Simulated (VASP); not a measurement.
All values below come from PBEsol GGA, VASP's PBE PAW potentials (set 64) (plane waves; VASP).

VASP input:

POSCAR:
```
Al3V
1
   -1.8470057492     1.8470057492     4.0746146854
    1.8470057492    -1.8470057492     4.0746146854
    1.8470057492     1.8470057492    -4.0746146854
Al V
3 1
Direct
  0.5000000000   0.5000000000   0.0000000000
  0.7500000000   0.2500000000   0.5000000000
  0.2500000000   0.7500000000   0.5000000000
  0.0000000000   0.0000000000   0.0000000000
```

INCAR:
```
! general
SYSTEM  = Al3V
PREC    = Accurate
ENCUT   = 480   ! plane-wave cut-off (eV)
LREAL   = .FALSE.   ! projection in real space or not
LASPH   = .TRUE.   ! aspherical one-centre terms

! electronic loop
EDIFF   = 1E-7   ! SCF stop (eV)
NELM    = 100
ALGO    = Normal   ! blocked Davidson
LMAXMIX = 4

! smearing
ISMEAR  = 1   ! Methfessel-Paxton
SIGMA   = 0.1

! functional
GGA     = PS

! ions
IBRION  = 2   ! conjugate gradients
NSW     = 40   ! most ionic steps
ISIF    = 3   ! ions, shape and volume
EDIFFG  = -0.01   ! ionic stop
PSTRESS = 50   ! kbar

! output
LWAVE   = .FALSE.
LCHARG  = .FALSE.
```

File KPOINTS:
```
Automatic mesh
0
G
  10 10 10
0 0 0
```

POTCAR, in this order: Al V_sv (PBE.64 set). Program: vasp_std.

The resulting files:

**OSZICAR**
```
       N       E                     dE             d eps       ncg     rms          rms(c)
DAV:   1     0.119840656816E+03    0.11984E+03   -0.10193E+04  3108   0.131E+03
DAV:   2    -0.196177587528E+02   -0.13946E+03   -0.13808E+03  3123   0.340E+02
DAV:   3    -0.255562007317E+02   -0.59384E+01   -0.57879E+01  4264   0.600E+01
DAV:   4    -0.256070683128E+02   -0.50868E-01   -0.50750E-01  3250   0.690E+00
DAV:   5    -0.256080094162E+02   -0.94110E-03   -0.94109E-03  4377   0.101E+00    0.205E+01
DAV:   6    -0.269894220171E+02   -0.13814E+01   -0.80349E+01  4151   0.624E+01    0.184E+01
DAV:   7    -0.231650680856E+02    0.38244E+01   -0.44907E+01  4006   0.529E+01    0.675E+00
DAV:   8    -0.230032481784E+02    0.16182E+00   -0.22100E+00  3572   0.119E+01    0.666E-01
DAV:   9    -0.230004582065E+02    0.27900E-02   -0.26186E-02  3704   0.140E+00    0.356E-01
DAV:  10    -0.229994923105E+02    0.96590E-03   -0.73084E-03  3879   0.659E-01    0.884E-02
DAV:  11    -0.229994190979E+02    0.73213E-04   -0.65552E-04  3676   0.164E-01    0.267E-02
DAV:  12    -0.229994172157E+02    0.18823E-05   -0.21726E-05  3837   0.385E-02    0.167E-02
DAV:  13    -0.229994158696E+02    0.13460E-05   -0.74724E-06  3928   0.184E-02    0.580E-03
DAV:  14    -0.229994157343E+02    0.13531E-06   -0.15861E-06  3774   0.108E-02    0.166E-03
DAV:  15    -0.229994156718E+02    0.62569E-07   -0.12220E-07  1992   0.285E-03
   1 F= -.21264244E+02 E0= -.21264326E+02  d E =-.212642E+02
       N       E                     dE             d eps       ncg     rms          rms(c)
DAV:   1    -0.229987408907E+02    0.67484E-03   -0.26472E-03  3662   0.680E-01    0.112E-01
DAV:   2    -0.229988326206E+02   -0.91730E-04   -0.40968E-03  4045   0.499E-01    0.134E-01
DAV:   3    -0.229986174644E+02    0.21516E-03   -0.16112E-03  3932   0.296E-01    0.165E-02
DAV:   4    -0.229986139287E+02    0.35357E-05   -0.23075E-05  3536   0.447E-02    0.378E-03
DAV:   5    -0.229986139460E+02   -0.17284E-07   -0.89162E-07  3859   0.854E-03
   2 F= -.21264252E+02 E0= -.21264332E+02  d E =-.847732E-05
```

File OUTCAR:
```
------------------------ aborting loop because EDIFF is reached ----------------------------------------
  FORCE on cell =-STRESS in cart. coord.  units (eV):
  Direction    XX          YY          ZZ          XY          YZ          ZX
  --------------------------------------------------------------------------------------
  Total        1.7497988      1.7497988      1.7515805      0.0000000      0.0000000      0.0000000
  in kB       50.4450445     50.4450445     50.4964068      0.0000000      0.0000000      0.0000000
  external PRESSURE =       0.4621653 kB  Pullay stress =      50.0000000 kB
  volume of cell :       55.58
      direct lattice vectors                 reciprocal lattice vectors
    -1.847031297  1.847031297  4.072599461     0.000000000  0.270704671  0.122771710
     1.847031297 -1.847031297  4.072599461     0.270704671  0.000000000  0.122771710
     1.847031297  1.847031297 -4.072599461     0.270704671  0.270704671  0.000000000
  FREE ENERGIE OF THE ION-ELECTRON SYSTEM (eV)
  ---------------------------------------------------
  free  energy   TOTEN  =       -22.9986139460 eV

  energy  without entropy=      -22.9988538671  energy(sigma->0) =      -22.99869392
  enthalpy is  TOTEN    =       -21.2642524569 eV   P V=        1.7343614891

 reached required accuracy - stopping structural energy minimisation
```
(Selected blocks of OUTCAR.)

### CONTCAR
```
Al3V
   1.00000000000000
    -1.8470312971296841    1.8470312971296841    4.0725994612361553
     1.8470312971296841   -1.8470312971296841    4.0725994612361553
     1.8470312971296841    1.8470312971296841   -4.0725994612361553
  Al              V
     3     1
Direct
     0.5000000000000000    0.5000000000000000    0.0000000000000000
     0.7500000000000000    0.2500000000000000    0.5000000000000000
     0.2500000000000000    0.7500000000000000    0.5000000000000000
     0.0000000000000000    0.0000000000000000    0.0000000000000000
```

The structure comes from a computed database's Al3V entry (I4/mmm); how it stands against other phases isn't given here. This run relaxes it under an external pressure of 5 GPa. Symmetry was kept, so distortions that lower it aren't found. The run is not spin-polarised, so no magnetic state was tried.
